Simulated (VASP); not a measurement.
The cell holds one Cd (hcp) (0 0 0 1) slab, with vacuum along c, ions free to move until forces fall under 0.03 eV/Å, no reconstruction beyond this cell, dipole correction on.

Given:

```
CELL_PARAMETERS angstrom
      3.00484     0.00000     0.00000
     -1.50242     2.60227     0.00000
      0.00000     0.00000    33.52980
ATOMIC_POSITIONS crystal
  Cd 0.66667 0.33333 0.36783
  Cd 0.33333 0.66667 0.27933
  Cd 0.66667 0.33333 0.54480
  Cd 0.33333 0.66667 0.45520
  Cd 0.66667 0.33333 0.72067
  Cd 0.33333 0.66667 0.63217
```

Level of theory: PBE GGA, VASP's PBE PAW potentials (set 64) (plane waves; VASP). Settings: 400 eV cut-off, 11×11×1 Γ-centred mesh, first-order Methfessel-Paxton smearing of 0.10 eV, potentials Cd.

Slab and bulk use different k-meshes, so the surface energy is good to a few per cent at best.

```
Item                                                        Result
------------------------  ----------------------------------------
surface energy                                          0.25 J/m^2
work function                                              3.82 eV
band gap (on the k-mesh)  none (metal, semimetal or under 0.01 eV)
```

The cell is a thin slab with vacuum, built from Cd (hcp): (001) face.
